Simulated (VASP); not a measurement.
Given:

```
LiH
1.0
    0.00000     1.98793     1.98793
    1.98793     0.00000     1.98793
    1.98793     1.98793     0.00000
Li H
1 1
Cartesian
  0.00000   0.00000   0.00000
  1.98793   1.98793   1.98793
```

Calculation: PBEsol GGA, VASP's PBE PAW potentials (set 64) (plane waves; VASP). Settings: 600 eV cut-off, 14×14×14 Γ-centred mesh, Gaussian smearing of 0.050 eV, potentials Li_sv H.

Each row applies one change to this cell, which was relaxed at other settings and keeps the small stress of the first row; at a fixed cut-off the stress holds a Pulay part, so it need not integrate to ΔE exactly. Stress is in GPa, positive when the cell is compressed; gaps are those on the k-mesh, and 0.00 means metallic.

```
change                      ΔE (meV/atom)    σxx    σyy    σzz  largest shear component, with its sign (GPa)  gap (eV)
--------------------------  -------------  -----  -----  -----  --------------------------------------------  --------
none                                  0.0  -0.03  -0.03  -0.03                                          0.00      2.73
shear strain γ_xy = +0.5 %            0.0  -0.03  -0.03  -0.03                                         -0.24      2.73
shear strain γ_xy = -0.5 %            0.0  -0.03  -0.03  -0.03                                          0.24      2.73
shear strain γ_xy = +1.0 %            0.1  -0.03  -0.03  -0.04                                         -0.48      2.72
shear strain γ_xy = -1.0 %            0.1  -0.03  -0.03  -0.04                                          0.48      2.72
shear strain γ_xy = +1.5 %            0.3  -0.03  -0.03  -0.04                                         -0.73      2.72
shear strain γ_xy = -1.5 %            0.3  -0.03  -0.03  -0.04                                          0.73      2.72
shear strain γ_xy = +2.0 %            0.5  -0.02  -0.02  -0.05                                         -0.97      2.72
shear strain γ_xy = -2.0 %            0.5  -0.02  -0.02  -0.05                                          0.97      2.72
shear strain γ_xy = +2.5 %            0.7  -0.01  -0.01  -0.06                                         -1.21      2.72
shear strain γ_xy = -2.5 %            0.7  -0.01  -0.01  -0.06                                          1.21      2.72
shear strain γ_xy = +3.0 %            1.1   0.00   0.00  -0.07                                         -1.45      2.72
shear strain γ_xy = -3.0 %            1.1   0.00   0.00  -0.07                                          1.45      2.72
```

Failed runs are left out, and for metals the shear rows, which the mesh's noise covers.

The compound is LiH in the rock salt structure.
